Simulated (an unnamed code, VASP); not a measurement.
Given: the input of a run of VASP 6.6.1 on Zr3MoC.

The input INCAR:

```
SYSTEM = Zr3MoC
  PREC = Accurate
  ENCUT = 600
  EDIFF = 1E-6
  ISMEAR = -1
  SIGMA = 0.05
  LREAL = .FALSE.
  LASPH = .TRUE.
  NELM = 80
  ALGO = Fast
  ISIF = 3
  LWAVE = .FALSE.
  LCHARG = .FALSE.
  GGA = PS
  IBRION = 2
  NSW = 60
  EDIFFG = -0.01
```

KPOINTS

```
Automatic mesh
0
G
  5 5 5
  0 0 0
```

The input POSCAR:

```
Zr3MoC
1.0
    4.9425100000      0.0000000000      0.0000000000
    0.0000000000      4.9425100000      0.0000000000
    0.0000000000      0.0000000000      4.9425100000
Zr Mo C
3 1 1
Direct
    0.5000000000      0.0000000000      0.0000000000
    0.0000000000      0.5000000000      0.0000000000
    0.0000000000      0.0000000000      0.5000000000
    0.0000000000      0.0000000000      0.0000000000
    0.5000000000      0.5000000000      0.5000000000
```

Potentials or basis: VASP PAW PBE potentials, release 64 (Zr_sv, Mo_sv, C).

The run is started by

```sh
$ cat potpaw_PBE.64/Zr_sv/POTCAR potpaw_PBE.64/Mo_sv/POTCAR potpaw_PBE.64/C/POTCAR > POTCAR
$ mpirun -np 1 vasp_std > vasp.out
```

**Question.** Translate it to the unnamed code. Potentials there: unnamed-code PAW.

**Answer.** As run (the cutoff follows the program's own potentials):

The input input.yaml:

```yaml
crystal:
  lattice:
    - [4.94251, 0.0, 0.0]
    - [0.0, 4.94251, 0.0]
    - [0.0, 0.0, 4.94251]
  atoms:
    - { symbol: Zr, position: [0.5, 0.0, 0.0] }
    - { symbol: Zr, position: [0.0, 0.5, 0.0] }
    - { symbol: Zr, position: [0.0, 0.0, 0.5] }
    - { symbol: Mo, position: [0.0, 0.0, 0.0] }
    - { symbol: C, position: [0.5, 0.5, 0.5] }
hamiltonian:
  xc: pbesol
  pseudopotentials: { kind: paw }
kpoints:
  mp_grid: { grid: [5, 5, 5] }
scf:
  occupations: { method: fermi_dirac, width: 0.05 }
output:
  forces: true
  stress: true
  eigenvalues: true
relax:
  f_tol: 0.01
  max_steps: 40
  cell: { stress_tol: 0.05 }
```

Potentials or basis: unnamed-code PAW.

The run is started by

```console
$ dft run input.yaml --threads 2 --pin off --max-ram 5632MiB --backend cpu --events-out ev --progress --plain --runs-dir out
```

Both were run:

|  | VASP | unnamed code | unnamed code less VASP |
| --- | --- | --- | --- |
| gap on the k mesh at the Fermi level, each at its own relaxed structure (eV) | none | none | - |
| relaxed volume (Å³/atom) | 23.48 | 23.40 | -0.082 |
| relaxed cell length with the largest relative difference (Å) | 4.897 | 4.891 | -0.0057 |
| energy change over the relaxation (meV/atom) | -5 | -6 | -1.2 |

A gap of «none» marks a metal or a gap that the smearing closes.

Caveats: the PAW data sets were made with another functional, which shifts forces and pressure a little (VASP); the plane-wave basis is chosen anew once the cell has moved, so the energies of steps on either side of that aren't comparable (unnamed code); the PAW data sets come from PBE, with cores solved anew for the run's functional, which leaves a small shift of forces and pressure (unnamed code).

Cost of the runs:

|  | VASP | unnamed code |
| --- | --- | --- |
| wall time | not given | 9.3 s |
| run on | 1 core | 2 threads |
| processor | Intel Xeon 6975P-C (Granite Rapids) | Arm Neoverse V2 |
| launch command | `mpirun -np 1 vasp_std > vasp.out` | `dft run input.yaml --threads 2 --pin off --max-ram 5632MiB --backend cpu --events-out ev --progress --plain --runs-dir out` |

Each run was timed once on a shared host, so it is rough. The unnamed code's time covers its whole relaxation, of 6 steps. The unnamed code was a development build.
